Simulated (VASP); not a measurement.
All values below come from PBEsol GGA, VASP's PBE PAW potentials (set 64) (plane waves; VASP 6.6.1).

VASP input:

### KPOINTS
```
Automatic mesh
0
Gamma
5 5 5
0 0 0
```

### POSCAR
```
CsPbBr3
1
    6.0765260000     0.0000000000     0.0000000000
    0.0000000000     6.0765260000     0.0000000000
    0.0000000000     0.0000000000     6.0765260000
Cs Pb Br
1 1 3
Direct
  0.0000000000   0.0000000000   0.0000000000
  0.5000000000   0.5000000000   0.5000000000
  0.5000000000   0.5000000000   0.0000000000
  0.0000000000   0.5000000000   0.5000000000
  0.5000000000   0.0000000000   0.5000000000
```

**INCAR**
```
ISIF  =  2   ! forces and stress, cell fixed
SIGMA  =  0.01
NELM  =  100
LMAXMIX  =  4
LREAL  =  .FALSE.   ! projection in real space or not
LCHARG  =  .FALSE.
GGA  =  PS
LWAVE  =  .FALSE.
LASPH  =  .TRUE.   ! aspherical one-centre terms
EDIFF  =  1E-6
ALGO  =  Normal   ! blocked Davidson
SYSTEM  =  CsPbBr3
ISMEAR  =  -1   ! Fermi-Dirac
ENCUT  =  300   ! plane-wave cut-off (eV)
PREC  =  Accurate
```

POTCAR, in this order: Cs_sv Pb_d Br (PBE.64 set). Program: vasp_std.

Output

OUTCAR:
```
 ion  position               nearest neighbor table
   1  0.000  0.000  0.000-
   2  0.500  0.500  0.500-   3 3.04   4 3.04   5 3.04   3 3.04   5 3.04   4 3.04
   3  0.500  0.500  0.000-   2 3.04   2 3.04
   4  0.000  0.500  0.500-   2 3.04   2 3.04
   5  0.500  0.000  0.500-   2 3.04   2 3.04
  LATTYP: Found a simple cubic cell.
 ALAT       =     6.0765260000
 Subroutine PRICEL returns:
 Original cell was already a primitive cell.
 Subroutine GETGRP returns: Found 48 space group operations
The static configuration has the point symmetry O_h .
The dynamic configuration has the point symmetry O_h .
 Subroutine INISYM returns: Found 48 space group operations
 Subroutine IBZKPT returns following result:
 Found     10 irreducible k-points:

 Following reciprocal coordinates:
            Coordinates               Weight
  0.000000  0.000000  0.000000      1.000000
  0.200000  0.000000  0.000000      6.000000
  0.400000  0.000000  0.000000      6.000000
  0.200000  0.200000  0.000000     12.000000
  0.400000  0.200000  0.000000     24.000000
  0.400000  0.400000  0.000000     12.000000
  0.200000  0.200000  0.200000      8.000000
  0.400000  0.200000  0.200000     24.000000
  0.400000  0.400000  0.200000     24.000000
  0.400000  0.400000  0.400000      8.000000
   k-points           NKPTS =     10   k-points in BZ     NKDIM =     10   number of bands    NBANDS=     26
   number of dos      NEDOS =    301   number of ions     NIONS =      5
   total plane-waves  NPLWV =  46656
   dimension x,y,z NGX =    36 NGY =   36 NGZ =   36
   dimension x,y,z NGXF=    72 NGYF=   72 NGZF=   72
   ions per type =               1   1   3
   PREC   = accura    normal or accurate (medium, high low for compatibility)
   ISTART =      0    job   : 0-new  1-cont  2-samecut
   ICHARG =      2    charge: 1-file 2-atom 10-const
   ISPIN  =      1    spin polarized calculation?
   LNONCOLLINEAR =      F non collinear calculations
   LSORBIT =      F    spin-orbit coupling
   INIWAV =      1    electr: 0-lowe 1-rand  2-diag
   ENCUT  =  300.0 eV  22.05 Ry    4.70 a.u.   8.58  8.58  8.58*2*pi/ulx,y,z
   NELM   =    100;   NELMIN=  2; NELMDL= -5     # of ELM steps
   EDIFF  = 0.1E-05   stopping-criterion for ELM
   LREAL  =      F    real-space projection
   NLSPLINE    = F    spline interpolate recip. space projectors
   LMAXMIX     =    4 max onsite mixed and CHGCAR
   VOSKOWN=      0    Vosko Wilk Nusair interpolation
   EDIFFG = 0.1E-04   stopping-criterion for IOM
   NSW    =      0    number of steps for IOM
   NBLOCK =      1;   KBLOCK =      1    inner block; outer block
   IBRION =     -1    ionic relax: 0-MD 1-quasi-New 2-CG
   NFREE  =      0    steps in history (QN), initial steepest desc. (CG)
   ISIF   =      2    stress and relaxation
   ISYM   =      2    0-nonsym 1-usesym 2-fastsym
   TEIN   =    0.0    initial temperature
   TEBEG  =    0.0;   TEEND  =   0.0 temperature during run
   SMASS  =  -3.00    Nose mass-parameter (am)
   PSTRESS=    0.0 pullay stress
   NELECT =      44.0000    total number of electrons
   EFERMI =   0.00;   METHOD = LEGACY
   ISMEAR =    -1;   SIGMA  =   0.01  broadening in eV -4-tet -1-fermi 0-gaus
   IALGO  =     38    algorithm
   LDIAG  =      T    sub-space diagonalisation (order eigenvalues)
   IMIX   =      4    mixing-type and parameters
     AMIX     =   0.40;   BMIX     =  1.00
     AMIX_MAG =   1.60;   BMIX_MAG =  1.00
     AMIN     =   0.10
   GGA     = PS    functional components
   VOSKOWN =     0    Vosko Wilk Nusair interpolation
   LHFCALC =     F    Hartree Fock is set to
   LHFONE  =     F    Hartree Fock one center treatment
   AEXX    =    0.0000 exact exchange contribution
   IVDW    =     0    specifies the selected vdW correction
...
```

**OSZICAR**
```
       N       E                     dE             d eps       ncg     rms          rms(c)
DAV:   1     0.311228141970E+03    0.31123E+03   -0.14395E+04   528   0.981E+02
DAV:   2     0.164988106905E+02   -0.29473E+03   -0.29054E+03   668   0.278E+02
DAV:   3    -0.162705086556E+02   -0.32769E+02   -0.32637E+02   584   0.103E+02
DAV:   4    -0.173335726315E+02   -0.10631E+01   -0.10608E+01   686   0.258E+01
DAV:   5    -0.173580655894E+02   -0.24493E-01   -0.24458E-01   644   0.285E+00    0.383E+00
DAV:   6    -0.167380643717E+02    0.62000E+00   -0.11561E+00   794   0.103E+01    0.213E+00
DAV:   7    -0.166800332648E+02    0.58031E-01   -0.50021E-01   790   0.381E+00    0.928E-01
DAV:   8    -0.166879192286E+02   -0.78860E-02   -0.66003E-02   658   0.203E+00    0.192E-01
DAV:   9    -0.166873397410E+02    0.57949E-03   -0.12297E-02   716   0.787E-01    0.101E-01
DAV:  10    -0.166877021026E+02   -0.36236E-03   -0.11760E-03   630   0.203E-01    0.358E-02
DAV:  11    -0.166878219160E+02   -0.11981E-03   -0.25435E-04   582   0.854E-02    0.107E-02
DAV:  12    -0.166878219911E+02   -0.75164E-07   -0.32948E-05   726   0.592E-02    0.285E-03
DAV:  13    -0.166878225510E+02   -0.55986E-06   -0.30287E-06   552   0.978E-03
   1 F= -.16687823E+02 E0= -.16687823E+02  d E =-.899811E-11
```

**OUTCAR**
```
------------------------ aborting loop because EDIFF is reached ----------------------------------------
  FORCE on cell =-STRESS in cart. coord.  units (eV):
  Direction    XX          YY          ZZ          XY          YZ          ZX
  --------------------------------------------------------------------------------------
  Total       -2.6050911     -2.6050911     -2.6050911      0.0000000      0.0000000     -0.0000000
  in kB      -18.6023331    -18.6023331    -18.6023331      0.0000000      0.0000000     -0.0000000
  external PRESSURE =     -18.6023331 kB  Pullay stress =       0.0000000 kB
  volume of cell :      224.37
      direct lattice vectors                 reciprocal lattice vectors
     6.076526000  0.000000000  0.000000000     0.164567715  0.000000000  0.000000000
     0.000000000  6.076526000  0.000000000     0.000000000  0.164567715  0.000000000
     0.000000000  0.000000000  6.076526000     0.000000000  0.000000000  0.164567715
 POSITION                                       TOTAL-FORCE (eV/Angst)
 -----------------------------------------------------------------------------------
      0.00000      0.00000      0.00000         0.000000      0.000000      0.000000
      3.03826      3.03826      3.03826         0.000000      0.000000      0.000000
      3.03826      3.03826      0.00000         0.000000      0.000000      0.000000
      0.00000      3.03826      3.03826         0.000000      0.000000      0.000000
      3.03826      0.00000      3.03826         0.000000      0.000000      0.000000
 -----------------------------------------------------------------------------------
    total drift:                                0.000000      0.000000      0.000000
  FREE ENERGIE OF THE ION-ELECTRON SYSTEM (eV)
  ---------------------------------------------------
  free  energy   TOTEN  =       -16.6878225510 eV

  energy  without entropy=      -16.6878225510  energy(sigma->0) =      -16.68782255
```
(Selected blocks of OUTCAR.)

### OUTCAR
```
 val. band max:       -0.4126031436   @ k =   0.4000   0.4000   0.4000

 cond. band min:       2.2973520868   @ k =   0.4000   0.4000   0.4000


 Fermi energy:        -0.1935587188

 k-point     1 :       0.0000    0.0000    0.0000
  band No.  band energies     occupation
      1     -20.9572      2.00000
      2     -16.3569      2.00000
      3     -16.3569      2.00000
      4     -16.2658      2.00000
      5     -16.2658      2.00000
      6     -16.2658      2.00000
      7     -13.9229      2.00000
      8     -13.4162      2.00000
      9     -13.4162      2.00000
     10      -7.7137      2.00000
     11      -7.7137      2.00000
     12      -7.7137      2.00000
     13      -6.7175      2.00000
     14      -3.4067      2.00000
     15      -3.4067      2.00000
     16      -3.4067      2.00000
     17      -1.4128      2.00000
     18      -1.4128      2.00000
     19      -1.4128      2.00000
     20      -1.3385      2.00000
     21      -1.3385      2.00000
     22      -1.3385      2.00000
     23       3.4432      0.00000
     24       4.7481      0.00000
     25       4.7481      0.00000
     26       5.4442      0.00000

 k-point     2 :       0.2000    0.0000    0.0000
  band No.  band energies     occupation
      1     -20.9571      2.00000
      2     -16.3572      2.00000
      3     -16.3447      2.00000
      4     -16.2663      2.00000
      5     -16.2663      2.00000
      6     -16.2660      2.00000
      7     -13.8891      2.00000
      8     -13.4710      2.00000
      9     -13.4158      2.00000
     10      -7.7127      2.00000
     11      -7.7113      2.00000
     12      -7.7113      2.00000
     13      -6.9385      2.00000
     14      -3.3781      2.00000
     15      -3.3781      2.00000
     16      -2.8614      2.00000
     17      -1.4525      2.00000
     18      -1.4525      2.00000
     19      -1.4486      2.00000
     20      -1.3697      2.00000
     21      -1.3697      2.00000
     22      -1.3630      2.00000
...
```

The band edges printed are only those on the k-mesh. Cubic CsPbBr3 has its direct gap at R (0.5, 0.5, 0.5), which this 5×5×5 mesh misses, so the gap between the printed edges (2.71 eV) is too large for this level.

At this cut-off the stress carries a Pulay error, which pulls relaxed volumes low. Unless said otherwise, spin-orbit coupling is left out, though it shifts the bands of the heavy elements here.

The structure is the cubic perovskite form, from a computed database's CsPbBr3 entry with the cell scaled; how it stands against other phases isn't given here. The cell was not relaxed at this level. The run is one of a series of settings (GGA = PS against the base run), some of them coarse on purpose.
